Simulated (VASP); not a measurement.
These are PBE GGA, VASP's PBE PAW potentials (set 64) (plane waves; VASP) values and carry that method's errors.

VASP input:

KPOINTS:
```
kpoints
0
Gamma
1 1 1
0 0 0
```

INCAR:
```
! general
SYSTEM     = Cd32Te31
PREC       = Normal
ENCUT      = 400   ! plane-wave cut-off (eV)
LREAL      = Auto
LASPH      = .TRUE.   ! aspherical one-centre terms
ISYM       = 0
NELECT     = 572.0

! electronic loop
EDIFF      = 1E-6
NELM       = 100   ! most electronic steps
NELMIN     = 4
ALGO       = Fast
LMAXMIX    = 4   ! l cut-off of mixed one-centre charges

! smearing
ISMEAR     = 0   ! Gaussian
SIGMA      = 0.05   ! width (eV)

! functional
GGA        = PE

! spin
ISPIN      = 2   ! spin-polarised
MAGMOM     = 63*0.0317
NUPDOWN    = 2

! output
LWAVE      = .TRUE.
LCHARG     = .FALSE.
LORBIT     = 11

! other
LHYPERFINE = .TRUE.
```

File POSCAR:
```
Cd32Te31
1
   13.2498873591     0.0000000000     0.0000000000
    0.0000000000    13.2498873591     0.0000000000
    0.0000000000     0.0000000000    13.2498873591
Cd Te
32 31
Direct
  0.5007412711   0.0016126420   0.0012317563
  0.7502223208   0.2498249552   0.9992299519
  0.7505869265   0.9991283226   0.2498973522
  0.9999980923   0.0000650071   0.9998799220
  0.2511178605   0.2506793789   0.0008748333
  0.5003133897   0.4998447100   0.9986099658
  0.7489665551   0.7492442945   0.0008729197
  0.2509381010   0.0011647488   0.2511612616
  0.5016733900   0.2514105302   0.2518863065
  0.7476126274   0.4977919805   0.2530108059
  0.5004636131   0.9985036028   0.5007769137
  0.7462942783   0.2550092143   0.4948761058
  0.7491703123   0.0017515870   0.7489836495
  0.9986576056   0.4992096717   0.0014742815
  0.2496874537   0.7500607558   0.9997252292
  0.0010603207   0.2495051225   0.2499437316
  0.2491656482   0.5001834585   0.2499519080
  0.4997083095   0.7508453936   0.2498329688
  0.9986054166   0.0016960523   0.4992228368
  0.2492669158   0.2497741532   0.5006443201
  0.5018682646   0.4991510748   0.4985861540
  0.7505259866   0.7510902016   0.5003326714
  0.2499529680   0.9999183491   0.7504084502
  0.5002179173   0.2494878788   0.7505129444
  0.7505186413   0.4998463609   0.7506948557
  0.9991127827   0.7489899760   0.2509287202
  0.0015522544   0.5002202972   0.5004841762
  0.2509492888   0.7494531316   0.4992583595
  0.9989927782   0.2511779897   0.7492296662
  0.2508808799   0.4989417180   0.7494773077
  0.5007806188   0.7490442471   0.7496112366
  0.0000492769   0.7502334139   0.7503614840
  0.6265754094   0.1267651095   0.1268973258
  0.8732939612   0.3734321190   0.1269934541
  0.8732923357   0.1267883246   0.3734191580
  0.1257026997   0.1250665645   0.1250621123
  0.3770236772   0.3767523062   0.1267673313
  0.6232899873   0.6228999470   0.1264791357
  0.8749914716   0.8742484715   0.1250601478
  0.3767979643   0.1262638717   0.3773864374
  0.8738986529   0.6234688089   0.3770141935
  0.6241927338   0.1269928380   0.6225932951
  0.8736219140   0.3766888082   0.6230845546
  0.8748765401   0.1252385011   0.8745284438
  0.1244256338   0.6248635969   0.1252558580
  0.3750179024   0.8757300912   0.1250332522
  0.1252517052   0.3748354268   0.3749392576
  0.3766345766   0.6234170055   0.3736369764
  0.6251661376   0.8748895628   0.3747439425
  0.1243025888   0.1253593312   0.6252338632
  0.3771468038   0.3737910837   0.6235682516
  0.6268462961   0.6239827440   0.6239988527
  0.8748256188   0.8760818409   0.6252530606
  0.3752209911   0.1253996329   0.8754925976
  0.6253781855   0.3747729412   0.8747276089
  0.8747489754   0.6249543246   0.8757729292
  0.1247138375   0.8752675194   0.3751012034
  0.1259670891   0.6250676439   0.6252338233
  0.3752669372   0.8742599207   0.6252243556
  0.1247951460   0.3751217068   0.8755459972
  0.3751633416   0.6248336616   0.8746679038
  0.6249531708   0.8753762352   0.8752681581
  0.1248276496   0.8751508403   0.8751514724
```

POTCAR, in this order: Cd Te (PBE.64 set). Program: vasp_gam. Read from the step before: WAVECAR.

What will the output report for the number of irreducible k-points (NKPTS), largest plane-wave count, FFT grid (NGX, NGY, NGZ)?

The number of irreducible k-points (NKPTS) comes out as 1 and the largest plane-wave count is 21106. The FFT grid (NGX, NGY, NGZ) comes out as 70 × 70 × 70.

The cell is a supercell with a defect, built from CdTe (zinc blende): vac_Te, charge -2.
